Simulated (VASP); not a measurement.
Calculation: PBEsol GGA, VASP's PBE PAW potentials (set 64) (plane waves; VASP).

A VASP calculation is set up with these files.

### POSCAR
```
Sm
1.0
  3.6440000000   0.0000000000   0.0000000000
 -1.8220000000   3.1557970000   0.0000000000
  0.0000000000   0.0000000000   5.8760000000
Sm
2
Cartesian
  0.0016161140   2.1173662182   1.4668905160
  1.8203838860   1.0384307818   4.4091094840
```

**KPOINTS**
```
Automatic
0
G
7 7 4
```

### INCAR
```
SYSTEM=Sm
PREC=Accurate; ENCUT=300; LREAL=.False.
LASPH=.True.
EDIFF=1E-6; NELM=100; ALGO=Normal
LMAXMIX=6
ISMEAR=0; SIGMA=0.05
GGA=PS
MAGMOM=5.0 5.0
ISPIN=2
ISIF=2
LWAVE=.False.; LCHARG=.False.; LORBIT=11
```

POTCAR, in this order: Sm (PBE.64 set). Program: vasp_std.

What VASP printed:

### OUTCAR
```
 ion  position               nearest neighbor table
   1  0.336  0.671  0.250-
   2  0.664  0.329  0.750-
  LATTYP: Found a hexagonal cell.
 ALAT       =     3.6440000000
 C/A-ratio  =     1.6125137212
 Subroutine PRICEL returns:
 Original cell was already a primitive cell.
 Subroutine GETGRP returns: Found  2 space group operations
The static configuration has the point symmetry S_2 .
The dynamic configuration has the point symmetry S_2 .
The overall configuration has the point symmetry S_2 .
 Subroutine INISYM returns: Found  2 space group operations
 Subroutine IBZKPT returns following result:
 Found     99 irreducible k-points:

 Following reciprocal coordinates:
            Coordinates               Weight
  0.000000  0.000000  0.000000      1.000000
  0.142857  0.000000  0.000000      2.000000
  0.000000  0.142857  0.000000      2.000000
 -0.142857  0.142857  0.000000      2.000000
  0.285714  0.000000  0.000000      2.000000
  0.000000  0.285714  0.000000      2.000000
 -0.285714  0.285714  0.000000      2.000000
  0.428571 -0.000000  0.000000      2.000000
  0.000000  0.428571  0.000000      2.000000
 -0.428571  0.428571  0.000000      2.000000
  0.142857  0.142857  0.000000      2.000000
 -0.142857  0.285714  0.000000      2.000000
 -0.285714  0.142857  0.000000      2.000000
  0.285714  0.142857  0.000000      2.000000
 -0.142857  0.428571  0.000000      2.000000
 -0.428571  0.285714  0.000000      2.000000
 -0.285714  0.428571  0.000000      2.000000
  0.142857  0.285714  0.000000      2.000000
  0.428571 -0.142857  0.000000      2.000000
  0.428571  0.142857  0.000000      2.000000
 -0.142857 -0.428571  0.000000      2.000000
  0.428571  0.428571  0.000000      2.000000
...
```

File OSZICAR:
```
       N       E                     dE             d eps       ncg     rms          rms(c)
DAV:   1     0.237693993703E+03    0.23769E+03   -0.89738E+03 11196   0.187E+03
DAV:   2     0.266982098916E+02   -0.21100E+03   -0.20130E+03 11743   0.256E+02
DAV:   3    -0.913391404918E+01   -0.35832E+02   -0.35209E+02 13718   0.114E+02
DAV:   4    -0.148379550674E+02   -0.57040E+01   -0.56008E+01 19672   0.412E+01
DAV:   5    -0.152724838473E+02   -0.43453E+00   -0.42328E+00 16910   0.125E+01    0.425E+01
DAV:   6    -0.264661483132E+02   -0.11194E+02   -0.37785E+01 15953   0.612E+01    0.146E+02
DAV:   7    -0.246007730478E+02    0.18654E+01   -0.39747E+00 16975   0.113E+01    0.374E+01
DAV:   8    -0.232754215702E+02    0.13254E+01   -0.54834E+01 14918   0.506E+01    0.636E+01
DAV:   9    -0.198598001365E+02    0.34156E+01   -0.88234E+00 18813   0.229E+01    0.280E+01
DAV:  10    -0.189933618406E+02    0.86644E+00   -0.39935E+00 17228   0.137E+01    0.920E+00
DAV:  11    -0.190666957043E+02   -0.73334E-01   -0.95881E-01 19617   0.458E+00    0.928E+00
DAV:  12    -0.191006505660E+02   -0.33955E-01   -0.18685E-01 18283   0.242E+00    0.110E+01
DAV:  13    -0.191133111068E+02   -0.12661E-01   -0.75940E-02 17557   0.229E+00    0.990E+00
DAV:  14    -0.191163965780E+02   -0.30855E-02   -0.27168E-02 17505   0.162E+00    0.997E+00
DAV:  15    -0.191226098173E+02   -0.62132E-02   -0.36287E-02 18647   0.155E+00    0.961E+00
DAV:  16    -0.191232551150E+02   -0.64530E-03   -0.62959E-03 18255   0.105E+00    0.935E+00
DAV:  17    -0.191277056942E+02   -0.44506E-02   -0.16656E-02 16155   0.124E+00    0.887E+00
DAV:  18    -0.191309469959E+02   -0.32413E-02   -0.53631E-03 18750   0.716E-01    0.831E+00
DAV:  19    -0.191293101935E+02    0.16368E-02   -0.68625E-03 16898   0.106E+00    0.779E+00
DAV:  20    -0.191296995717E+02   -0.38938E-03   -0.41417E-03 18983   0.441E-01    0.742E+00
DAV:  21    -0.191302791606E+02   -0.57959E-03   -0.20973E-03 19695   0.330E-01    0.709E+00
DAV:  22    -0.191305222273E+02   -0.24307E-03   -0.17474E-03 19453   0.291E-01    0.667E+00
DAV:  23    -0.191305309888E+02   -0.87615E-05   -0.46548E-04 19770   0.136E-01    0.647E+00
DAV:  24    -0.191304356839E+02    0.95305E-04   -0.35419E-04 18921   0.196E-01    0.610E+00
DAV:  25    -0.191305148787E+02   -0.79195E-04   -0.22642E-03 17514   0.473E-01    0.497E+00
DAV:  26    -0.191303111281E+02    0.20375E-03   -0.17936E-03 18818   0.352E-01    0.412E+00
DAV:  27    -0.191301473236E+02    0.16380E-03   -0.14590E-03 19314   0.292E-01    0.327E+00
DAV:  28    -0.191301648925E+02   -0.17569E-04   -0.62986E-04 19179   0.193E-01    0.283E+00
DAV:  29    -0.191301663069E+02   -0.14144E-05   -0.39176E-04 18914   0.177E-01    0.228E+00
DAV:  30    -0.191301225773E+02    0.43730E-04   -0.38847E-04 18217   0.182E-01    0.167E+00
DAV:  31    -0.191300787222E+02    0.43855E-04   -0.27755E-04 18311   0.199E-01    0.129E+00
DAV:  32    -0.191301940774E+02   -0.11536E-03   -0.73630E-04 17615   0.271E-01    0.650E-01
DAV:  33    -0.191302417955E+02   -0.47718E-04   -0.26030E-04 18241   0.179E-01    0.448E-01
DAV:  34    -0.191302555429E+02   -0.13747E-04   -0.11309E-04 18913   0.103E-01    0.401E-01
DAV:  35    -0.191302641233E+02   -0.85804E-05   -0.42978E-05 17037   0.727E-02    0.367E-01
DAV:  36    -0.191302556151E+02    0.85082E-05   -0.32399E-05 14944   0.686E-02    0.332E-01
DAV:  37    -0.191302261766E+02    0.29439E-04   -0.12659E-04 18298   0.131E-01    0.208E-01
DAV:  38    -0.191302284389E+02   -0.22623E-05   -0.80758E-05 18307   0.743E-02    0.101E-01
DAV:  39    -0.191302316375E+02   -0.31986E-05   -0.31566E-05 15275   0.473E-02    0.458E-02
DAV:  40    -0.191302328817E+02   -0.12442E-05   -0.13616E-05 14298   0.291E-02    0.254E-02
DAV:  41    -0.191302339130E+02   -0.10313E-05   -0.60142E-06 10562   0.226E-02    0.244E-02
DAV:  42    -0.191302344737E+02   -0.56071E-06   -0.69055E-06 11966   0.187E-02
   1 F= -.19130234E+02 E0= -.19115850E+02  d E =-.287680E-01  mag=    13.3984
```

OUTCAR:
```
------------------------ aborting loop because EDIFF is reached ----------------------------------------
  FORCE on cell =-STRESS in cart. coord.  units (eV):
  Direction    XX          YY          ZZ          XY          YZ          ZX
  --------------------------------------------------------------------------------------
  Total       -0.2123190     -0.1547585     -0.1587825     -0.0010771     -0.0010586      0.0012925
  in kB       -5.0341964     -3.6694061     -3.7648183     -0.0255387     -0.0251003      0.0306462
  external PRESSURE =      -4.1561403 kB  Pullay stress =       0.0000000 kB
  volume of cell :       67.57
      direct lattice vectors                 reciprocal lattice vectors
     3.644000000  0.000000000  0.000000000     0.274423710  0.158438581  0.000000000
    -1.822000000  3.155797000  0.000000000     0.000000000  0.316877163  0.000000000
     0.000000000  0.000000000  5.876000000     0.000000000  0.000000000  0.170183799
 POSITION                                       TOTAL-FORCE (eV/Angst)
 -----------------------------------------------------------------------------------
      0.00162      2.11737      1.46689        -0.001006     -0.008146      0.010784
      1.82038      1.03843      4.40911         0.001006      0.008146     -0.010784
 -----------------------------------------------------------------------------------
    total drift:                               -0.000000      0.000000     -0.000000
  FREE ENERGIE OF THE ION-ELECTRON SYSTEM (eV)
  ---------------------------------------------------
  free  energy   TOTEN  =       -19.1302344737 eV

  energy  without entropy=      -19.1014665227  energy(sigma->0) =      -19.11585050

 total charge

# of ion       s       p       d       f       tot
--------------------------------------------------
    1        2.073   5.570   0.471   5.516  13.630
    2        2.073   5.570   0.471   5.516  13.630
--------------------------------------------------
tot          4.147  11.139   0.941  11.032  27.260

 magnetization (x)

# of ion       s       p       d       f       tot
--------------------------------------------------
    1        0.004  -0.032   0.288   5.512   5.771
    2        0.004  -0.032   0.288   5.512   5.771
--------------------------------------------------
tot          0.008  -0.064   0.576  11.023  11.542
```
(Selected blocks of OUTCAR.)

At this cut-off the stress carries a Pulay error, which pulls relaxed volumes low.

The structure comes from a measured Sm entry of the Crystallography Open Database, whose conditions weren't checked. It is a hexagonal close-packed cell, not the Sm-type stacking that is stable at room temperature. The cell was not relaxed at this level, atoms are displaced from their ideal sites. Only ferromagnetic order was run, though samarium orders antiferromagnetically. The 4f electrons are in the valence without a Hubbard U or spin–orbit coupling, so their levels are unreliable and the printed moment is spin only. VASP warned that the highest band is occupied, so more bands are needed.
